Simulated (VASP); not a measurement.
# The (0 0 1) face of WS2: relaxation and electronic structure, part 2 of 4

Aim: model the (0 0 1) face of WS2 by a slab and find how far its highest filled level lies below the vacuum. The start is a cell from a database of measured crystal structures.

VASP 6.6.1, plane waves and PAW; the level of theory is named at each step.

So far. Step 2 (The bulk reference): Energy at zero smearing: -25.29745 eV.

**3. Relaxing the slab**

This step: PBEsol, no spin polarisation; plane waves and PAW (S, W) (VASP 6.6.1).

System of this step: WS2. The cell holds 6 atoms: 4 S and 2 W. Its edges and angles: a = 3.158 Å, b = 3.158 Å, c = 24.294 Å, α = 90.0°, β = 90.0°, γ = 120.0°. It derives from WS2. The (0 0 1) slab of WS2, cut from the database cell. Vacuum lies along c.

The free atoms relax, while those held by selective dynamics keep their cut positions.

The input, INCAR:

```
SYSTEM = WS2
PREC = Normal
ENCUT = 300
EDIFF = 1E-05
NELM = 120
ISMEAR = 0
SIGMA = 0.05
LREAL = .FALSE.
ALGO = Fast
GGA = PS
NBANDS = 24
LORBIT = 11
LWAVE = .FALSE.
LCHARG = .FALSE.
KPAR = 2
IBRION = 2
NSW = 40
ISIF = 2
EDIFFG = -0.03
POTIM = 0.4
MAXMIX = 40
IDIPOL = 3
LDIPOL = .TRUE.
DIPOL = 0.5 0.5 0.5
```

The input, POSCAR:

```
WS2
1.0
    3.1580007685      0.0000000000      0.0000000000
   -1.5790003843      2.7349088908      0.0000000000
    0.0000000000      0.0000000000     24.2936853070
S W
4 2
Selective dynamics
Direct
    0.3333333300      0.6666666700      0.3087222000  F F F
    0.3333333300      0.6666666700      0.4375768900  F F F
    0.0000000000      0.0000000000      0.5624231100  T T T
    0.0000000000      0.0000000000      0.6912778000  T T T
    0.6666666700      0.3333333300      0.3739233300  F F F
    0.3333333300      0.6666666700      0.6276242400  T T T
```

The input, KPOINTS:

```
Automatic mesh
0
Gamma
10 10 1
0 0 0
```

The projector-augmented-wave data sets are S and W (PBE family, release 64).

Launch:

```sh
> mpirun -np 2 vasp_std
```

Output:

```text
[banner, memory and clock lines left out]
running    2 mpi-ranks, on    1 nodes
 distrk:  each k-point on    1 cores,    2 groups
 distr:  one band on    1 cores,    1 groups

 POSCAR found type information on POSCAR S W
 POSCAR found :  2 types and       6 ions
 [... a notice as in an earlier step ...]

 LDA part: xc-table for (Slater+PW92), standard interpolation
 POSCAR, INCAR and KPOINTS ok, starting setup
 FFT: planning ... GRIDC
 FFT: planning ... GRID_SOFT
 FFT: planning ... GRID
 WAVECAR not read
 entering main loop
       N       E                     dE             d eps       ncg     rms          rms(c)
DAV:   1     0.193239647970E+03    0.19324E+03   -0.11002E+04   680   0.789E+02
DAV:   2    -0.334274170627E+02   -0.22667E+03   -0.22119E+03   992   0.213E+02
DAV:   3    -0.527981920860E+02   -0.19371E+02   -0.19233E+02   880   0.705E+01
DAV:   4    -0.532818691831E+02   -0.48368E+00   -0.48192E+00   952   0.124E+01
DAV:   5    -0.532971224061E+02   -0.15253E-01   -0.15239E-01   848   0.214E+00    0.435E+01
RMM:   6    -0.508776925548E+02    0.24194E+01   -0.83018E+00   702   0.119E+01    0.178E+01
RMM:   7    -0.505494443878E+02    0.32825E+00   -0.20139E+00   673   0.725E+00    0.855E+00
RMM:   8    -0.505947747531E+02   -0.45330E-01   -0.81361E-01   700   0.427E+00    0.187E+00
RMM:   9    -0.505729600407E+02    0.21815E-01   -0.13327E-01   679   0.239E+00    0.180E+00
RMM:  10    -0.505735405525E+02   -0.58051E-03   -0.39910E-02   713   0.900E-01    0.140E+00
RMM:  11    -0.505740387427E+02   -0.49819E-03   -0.84840E-03   756   0.434E-01    0.584E-01
RMM:  12    -0.505742264888E+02   -0.18775E-03   -0.24950E-03   804   0.198E-01    0.361E-01
RMM:  13    -0.505740448597E+02    0.18163E-03   -0.11817E-03   694   0.163E-01    0.264E-01
RMM:  14    -0.505740808999E+02   -0.36040E-04   -0.22111E-04   719   0.898E-02    0.102E-01
RMM:  15    -0.505741465964E+02   -0.65697E-04   -0.10277E-04   657   0.441E-02    0.194E-02
RMM:  16    -0.505741805665E+02   -0.33970E-04   -0.23598E-05   459   0.247E-02    0.108E-02
RMM:  17    -0.505742249639E+02   -0.44397E-04   -0.13820E-05   441   0.158E-02    0.298E-02
RMM:  18    -0.505742441926E+02   -0.19229E-04   -0.97765E-06   425   0.136E-02    0.270E-02
RMM:  19    -0.505742610781E+02   -0.16886E-04   -0.81832E-06   431   0.109E-02    0.154E-02
RMM:  20    -0.505742811770E+02   -0.20099E-04   -0.31868E-06   374   0.784E-03    0.193E-03
RMM:  21    -0.505742907981E+02   -0.96211E-05   -0.10823E-06   303   0.540E-03
   1 F= -.50574291E+02 E0= -.50574291E+02  d E =-.505743E+02
 curvature:   0.00 expect dE= 0.000E+00 dE for cont linesearch  0.000E+00
 trial: gam= 0.00000 g(F)=  0.219E-01 g(S)=  0.000E+00 ort = 0.000E+00 (trialstep = 0.100E+01)
 search vector abs. value=  0.219E-01
 bond charge predicted
       N       E                     dE             d eps       ncg     rms          rms(c)
DAV:   1    -0.505730289259E+02    0.12523E-02   -0.18223E+00   752   0.634E+00    0.795E-01
RMM:   2    -0.505962092910E+02   -0.23180E-01   -0.10869E-01   696   0.155E+00    0.113E+00
RMM:   3    -0.505747312653E+02    0.21478E-01   -0.48268E-02   686   0.121E+00    0.294E-01
RMM:   4    -0.505756119735E+02   -0.88071E-03   -0.15453E-02   700   0.495E-01    0.138E-01
RMM:   5    -0.505755015628E+02    0.11041E-03   -0.11997E-03   686   0.211E-01    0.102E-01
RMM:   6    -0.505755537006E+02   -0.52138E-04   -0.55229E-04   805   0.966E-02    0.924E-02
RMM:   7    -0.505755916084E+02   -0.37908E-04   -0.11310E-04   672   0.485E-02    0.571E-02
RMM:   8    -0.505755813669E+02    0.10242E-04   -0.14599E-04   635   0.466E-02    0.210E-02
RMM:   9    -0.505755813898E+02   -0.22950E-07   -0.14112E-05   425   0.259E-02
   2 F= -.50575581E+02 E0= -.50575581E+02  d E =-.129059E-02
[...]
3 F= -.50580119E+02 E0= -.50580119E+02  d E =-.582870E-02
[...]
4 F= -.50580117E+02 E0= -.50580117E+02  d E =-.582630E-02
[...]
5 F= -.50580271E+02 E0= -.50580271E+02  d E =-.153484E-03
[...]
6 F= -.50580289E+02 E0= -.50580289E+02  d E =-.171462E-03
 curvature:  -0.63 expect dE=-0.251E-04 dE for cont linesearch -0.349E-07
 trial: gam= 0.04911 g(F)=  0.400E-04 g(S)=  0.000E+00 ort = 0.380E-05 (trialstep = 0.969E+00)
 search vector abs. value=  0.410E-04
 bond charge predicted
       N       E                     dE             d eps       ncg     rms          rms(c)
DAV:   1    -0.505803056871E+02   -0.23449E-04   -0.37738E-03   688   0.276E-01    0.454E-02
RMM:   2    -0.505803077288E+02   -0.20417E-05   -0.45570E-05   546   0.387E-02
   7 F= -.50580308E+02 E0= -.50580308E+02  d E =-.191710E-04
 trial-energy change:   -0.000019  1 .order   -0.000019   -0.000039    0.000001
 step:   0.9546(harm=  0.9546)  dis= 0.00117  next Energy=   -50.580308 (dE=-0.192E-04)
 reached required accuracy - stopping structural energy minimisation
```

It took 61 s on 2 MPI ranks of AMD EPYC 7R43, shared host; peak memory 0.26 GiB; 93 s of CPU time.

Parts of OUTCAR (step 3):

```text
  LATTYP: Found a hexagonal cell.
 ALAT       =     3.1580007685
 C/A-ratio  =     7.6927420504

The static configuration has the point symmetry C_3v.

 Found     14 irreducible k-points:

   k-points           NKPTS =     14   k-points in BZ     NKDIM =     14   number of bands    NBANDS=     24

   dimension x,y,z NGX =    14 NGY =   14 NGZ =  108
   dimension x,y,z NGXF=    28 NGYF=   28 NGZF=  216

   ENCUT  =  300.0 eV  22.05 Ry    4.70 a.u.   4.46  4.46 34.31*2*pi/ulx,y,z

   NELECT =      36.0000    total number of electrons

 dipolmoment           0.000000      0.000000     -0.001901 electrons x Angstroem

 E-fermi :   0.7248

 k-point     1 :       0.0000    0.0000    0.0000
  band No.  band energies     occupation
    ...
     14      -1.5817      2.00000
     15      -1.5157      2.00000
     16      -1.5157      2.00000
     17      -0.2626      2.00000
     18       0.4859      2.00000
     19       2.9597      0.00000
     20       2.9597      0.00000
     21       3.0125      0.00000
     22       3.0125      0.00000
     23       3.1397      0.00000
    ...

 k-point     2 :       0.1000    0.0000    0.0000
  band No.  band energies     occupation
    ...
     14      -1.7729      2.00000
     15      -1.4726      2.00000
     16      -1.1187      2.00000
     17      -0.3033      2.00000
     18       0.2614      2.00000
     19       2.7362      0.00000
     20       2.8133      0.00000
     21       2.8631      0.00000
     22       2.9731      0.00000
     23       3.0206      0.00000
    ...

  Total       -1.3455198     -1.3455198     -0.4359455      0.0000000      0.0000000      0.0000000
  in kB      -10.2742982    -10.2742982     -3.3288507      0.0000000      0.0000000      0.0000000
  external PRESSURE =      -7.9591490 kB  Pullay stress =       0.0000000 kB

  energy-cutoff  :      300.00
  volume of cell :      209.82
      direct lattice vectors                 reciprocal lattice vectors
     3.158000768  0.000000000  0.000000000     0.316656034  0.182821447  0.000000000
    -1.579000384  2.734908891  0.000000000     0.000000000  0.365642893  0.000000000
     0.000000000  0.000000000 24.293685307     0.000000000  0.000000000  0.041162960

 POSITION                                       TOTAL-FORCE (eV/Angst)
 -----------------------------------------------------------------------------------
     -0.00000      1.82327      7.50000        -0.000000     -0.000000      0.380298
     -0.00000      1.82327     10.63036         0.000000     -0.000000      0.214967
     -0.00000      0.00000     13.67496         0.000000     -0.000000      0.019198
     -0.00000      0.00000     16.79684        -0.000000     -0.000000      0.025671
      1.57900      0.91164      9.08398        -0.000000      0.000000     -0.632956
     -0.00000      1.82327     15.23686        -0.000000      0.000000     -0.007178
 -----------------------------------------------------------------------------------
    total drift:                                0.000019     -0.000005     -0.004597

  FREE ENERGIE OF THE ION-ELECTRON SYSTEM (eV)
  ---------------------------------------------------
  free  energy   TOTEN  =       -50.5803077288 eV

  energy  without entropy=      -50.5803077288  energy(sigma->0) =      -50.58030773

 reached required accuracy - stopping structural energy minimisation

 vacuum level on the upper side and lower side of the slab         5.693         5.748

 total charge
# of ion       s       p       d       tot
------------------------------------------
    1        1.354   2.342   0.000   3.696
    2        1.353   2.357   0.000   3.709
    3        1.355   2.348   0.000   3.702
    4        1.353   2.353   0.000   3.706
    5        0.566   0.722   4.365   5.652
    6        0.568   0.724   4.371   5.663
--------------------------------------------------
tot          6.547  10.846   8.736  26.129

[... 1 part as in an earlier step ...]

[... 7 further parts left out ...]
```

CONTCAR:

```
WS2
   1.00000000000000
     3.1580007685000000    0.0000000000000000    0.0000000000000000
    -1.5790003843000000    2.7349088907999999    0.0000000000000000
     0.0000000000000000    0.0000000000000000   24.2936853070000005
  S               W
     4     2
Selective dynamics
Direct
     0.3333333300000021    0.6666666699999979    0.3087221999999983   F   F   F
     0.3333333300000021    0.6666666699999979    0.4375768900000025   F   F   F
     0.0000000000000000    0.0000000000000000    0.5629017110089148   T   T   T
     0.0000000000000000    0.0000000000000000    0.6914076432717615   T   T   T
     0.6666666699999979    0.3333333300000021    0.3739233299999967   F   F   F
     0.3333333300000021    0.6666666699999979    0.6271944078164812   T   T   T
```

The run keeps the 6 symmetry operations of its start, so it cannot find a distortion of lower symmetry.

The steps of the relaxation:

| step | energy less that of the first step (eV) | largest force (eV/Å) |
| --- | --- | --- |
| 1 | 0.0000 | 0.5925 |
| 2 | -0.0013 | 0.5711 |
| 3 | -0.0058 | 0.0632 |
| 4 | -0.0058 | 0.0534 |
| 5 | -0.0060 | 0.0309 |
| 6 | -0.0060 | 0.0310 |
| 7 | -0.0060 | 0.0257 |

The atoms that moved most (Å):

| atom | dx | dy | dz | length |
| --- | --- | --- | --- | --- |
| S3 | 0.000 | 0.000 | 0.012 | 0.012 |
| W6 | 0.000 | 0.000 | -0.010 | 0.010 |

Final coordinates:

```
S W
1.0
     3.15800    0.00000    0.00000
    -1.57900    2.73491    0.00000
     0.00000    0.00000   24.29369
S W
4 2
Direct
  0.33333 0.66667 0.30872
  0.33333 0.66667 0.43758
  0.00000 0.00000 0.56290
  0.00000 0.00000 0.69141
  0.66667 0.33333 0.37392
  0.33333 0.66667 0.62719
```

Numbers from this step:

```
electronic cycles              : 46
electrons                      : 36
free energy (TOTEN)            : -50.5803 eV
Fermi energy                   : 0.7248 eV
dipole moment                  : 0, 0, -0.001901 e·Å
gap on the k-mesh              : 1.482 eV
least direct gap on the k-mesh : 2.166 eV
```

The run ended after 7 ionic steps, 0.006 eV below its first step, once the forces on the free atoms met EDIFFG = -0.03.

Only the dipole across the slab is computed (IDIPOL = 3); zeros along the plane are no results.

[end of part 2 of 4]

[Lines on the potential files, build, host, timing and source positions are cut from VASP's logs without a mark.]

[Logs are printed without paths, hosts, clocks, repeated set-up lines and the standing remarks that a program may print on its own settings, such as how far it seeks lower states.]

[Hosts, paths, dates, database ids (printed as entryN), source tags and the programs' standing remarks are cut or masked in the printed files.]

[In band tables of VASP the shares of atoms and orbitals are scaled to a sum of 1 inside the atoms' spheres.]

[Runs that stopped without an error message from VASP are left out.]
